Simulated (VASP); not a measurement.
Write the native input for VASP 6.6.1 that does the following.

```yaml
Task: single point
Functional: PBE
Dispersion: D3(BJ)
Potentials_or_basis: VASP PAW PBE potentials, release 64 (Mg, Br, I)
Cutoff: 520 eV
k_mesh: 9 × 9 × 1
Occupations: gaussian, width 0.02 eV
Spin: no spin polarisation
Dipole_correction: yes
Further_INCAR_settings: ALGO = Fast; EDIFF = 1e-07; NBANDS = 15
```

The structure of MgIBr lies in POSCAR:

```
MgIBr
1.0
    3.9924175188      0.0000000000      0.0000000000
   -1.9962087594      3.4575349938      0.0000000000
    0.0000000000      0.0000000000     32.0000000000
Mg Br I
1 1 1
Direct
    0.0000000000      0.0000000000      0.5029854079
    0.3333333333      0.6666666667      0.5483204175
    0.6666666667      0.3333333333      0.4486941746
```

The cell was built by a generator and needn't be a form met in nature.

The input as run:

INCAR

```
SYSTEM = MgIBr
PREC = Accurate
ENCUT = 520
EDIFF = 1E-7
ISMEAR = 0
SIGMA = 0.02
LREAL = .FALSE.
LASPH = .TRUE.
NELM = 80
ALGO = Fast
ISIF = 2
LWAVE = .FALSE.
LCHARG = .FALSE.
LDIPOL = .TRUE.
IDIPOL = 3
DIPOL = 0.5 0.5 0.500
GGA = PE
IVDW = 12
NBANDS = 15
```

KPOINTS

```
regular mesh
0
G
  9 9 1
  0 0 0
```

Potentials or basis: VASP PAW PBE potentials, release 64 (Mg, Br, I).

The run is started by

```console
$ cat potpaw_PBE.64/Mg/POTCAR potpaw_PBE.64/Br/POTCAR potpaw_PBE.64/I/POTCAR > POTCAR
$ mpirun -np 1 vasp_std > vasp.out
```

Results of the run:

The largest force is 0.011 eV/Å, the band gap on the k mesh is 3.55 eV, direct and the dispersion energy per atom is -0.215 eV.

Caveat: spin-orbit coupling is left out, which moves the levels of the heavy elements.

Wall time 2.5 min on 1 thread of Intel(R) Xeon(R) 6975P-C (Granite Rapids), with other jobs on the host, peak memory 0.57 GiB.
